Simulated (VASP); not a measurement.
Bulk BAs (zinc blende) strained as in a (110) film, in a periodic cell without vacuum. The strain is along the cubic axis that lies in the film plane; the in-plane face diagonal is held at its unstrained length, and the normal axis and ions are relaxed with LDA. Gaps from mBJ in VASP (PAW), over mesh and path in the film cell's folded zone.

```json
[
 {"strain (%)": "-1", "gap (eV)": "1.520"},
 {"strain (%)": "+1", "gap (eV)": "1.649"}
]
```

### Question
Take the line through the two rows and predict the gap at +2 %.

### Answer
The slope is 0.065 eV per cent, which gives 1.585 + (0.065)(+2) = 1.71 eV. The run gave 1.57 eV, -0.14 eV from the line, so the dependence isn't linear over this range; another valley or band may have taken over.

Runs of the series that failed, ran out of time, didn't relax or are held back are left out.

The compound is BAs in the zinc blende structure.
